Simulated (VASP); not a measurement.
Computed with PBE GGA, VASP's PBE PAW potentials (set 64) (plane waves; VASP 6.6.1).

Input for VASP

INCAR:
```
ALGO  =  Normal
DIPOL  =  0.5 0.5 0.5
EDIFF  =  1E-6
ENCUT  =  400
GGA  =  PE
IDIPOL  =  3
ISMEAR  =  1
LASPH  =  .TRUE.
LCHARG  =  .FALSE.
LDIPOL  =  .TRUE.
LORBIT  =  11
LREAL  =  .FALSE.
LVHAR  =  .TRUE.
LWAVE  =  .FALSE.
NELM  =  100
NELMIN  =  4
PREC  =  Normal
SIGMA  =  0.1
SYSTEM  =  Na(110) slab
```

### KPOINTS
```
Automatic mesh
0
Gamma
8 8 1
0 0 0
```

**POSCAR**
```
Na(110) slab
1.0
  3.6277191033   0.0000000000   0.0000000000
 -1.2092397011   3.4202461475   0.0000000000
  0.0000000000   0.0000000000  29.5598532639
Na
5
Cart
  1.2092397011   1.7101230737   8.8558955590
  0.0000000000   0.0000000000  11.8179110955
  1.2092397011   1.7101230737  14.7799266319
  0.0000000000   0.0000000000  17.7419421684
  1.2092397011   1.7101230737  20.7039577049
```

POTCAR, in this order: Na_pv (PBE.64 set). Program: vasp_std. Read from the step before: WAVECAR.

The resulting files:

File OSZICAR:
```
       N       E                     dE             d eps       ncg     rms          rms(c)
DAV:   1    -0.621544203276E+01   -0.62154E+01   -0.10307E-05   602   0.677E-03    0.172E-03
DAV:   2    -0.621544124301E+01    0.78974E-06   -0.17163E-05   584   0.108E-02    0.119E-03
DAV:   3    -0.621544080187E+01    0.44114E-06   -0.25068E-06   597   0.542E-03    0.157E-04
DAV:   4    -0.621544078844E+01    0.13430E-07   -0.53029E-08   466   0.114E-03
   1 F= -.62154408E+01 E0= -.62137572E+01  d E =-.505079E-02
```

**OUTCAR**
```
------------------------ aborting loop because EDIFF is reached ----------------------------------------
  FORCE on cell =-STRESS in cart. coord.  units (eV):
  Direction    XX          YY          ZZ          XY          YZ          ZX
  --------------------------------------------------------------------------------------
  Total       -0.3729361     -0.4436399     -0.0477419     -0.0999903      0.0000000      0.0000000
  in kB       -1.6291150     -1.9379736     -0.2085534     -0.4367923      0.0000000      0.0000000
  external PRESSURE =      -1.2585474 kB  Pullay stress =       0.0000000 kB
  volume of cell :      366.77
      direct lattice vectors                 reciprocal lattice vectors
     3.627719103  0.000000000  0.000000000     0.275655301  0.097458873  0.000000000
    -1.209239701  3.420246147  0.000000000     0.000000000  0.292376618  0.000000000
     0.000000000  0.000000000 29.559853264     0.000000000  0.000000000  0.033829667
 POSITION                                       TOTAL-FORCE (eV/Angst)
 -----------------------------------------------------------------------------------
      1.20924      1.71012      8.85590         0.000000      0.000000     -0.005019
      0.00000      0.00000     11.81791         0.000000     -0.000000      0.006156
      1.20924      1.71012     14.77993        -0.000000      0.000000     -0.000000
      0.00000      0.00000     17.74194        -0.000000      0.000000     -0.006156
      1.20924      1.71012     20.70396        -0.000000     -0.000000      0.005019
 -----------------------------------------------------------------------------------
    total drift:                                0.000000      0.000000     -0.000000
  FREE ENERGIE OF THE ION-ELECTRON SYSTEM (eV)
  ---------------------------------------------------
  free  energy   TOTEN  =        -6.2154407884 eV

  energy  without entropy=       -6.2103900010  energy(sigma->0) =       -6.21375719

 total charge

# of ion       s       p       d       tot
------------------------------------------
    1        0.103   5.958   0.000   6.061
    2        0.097   5.964   0.000   6.061
    3        0.098   5.964   0.000   6.063
    4        0.097   5.964   0.000   6.061
    5        0.103   5.958   0.000   6.061
--------------------------------------------------
tot          0.498  29.809   0.000  30.307
```
(Selected blocks of OUTCAR.)

The cell is a thin slab with vacuum, built from Na (bcc): (110) face.
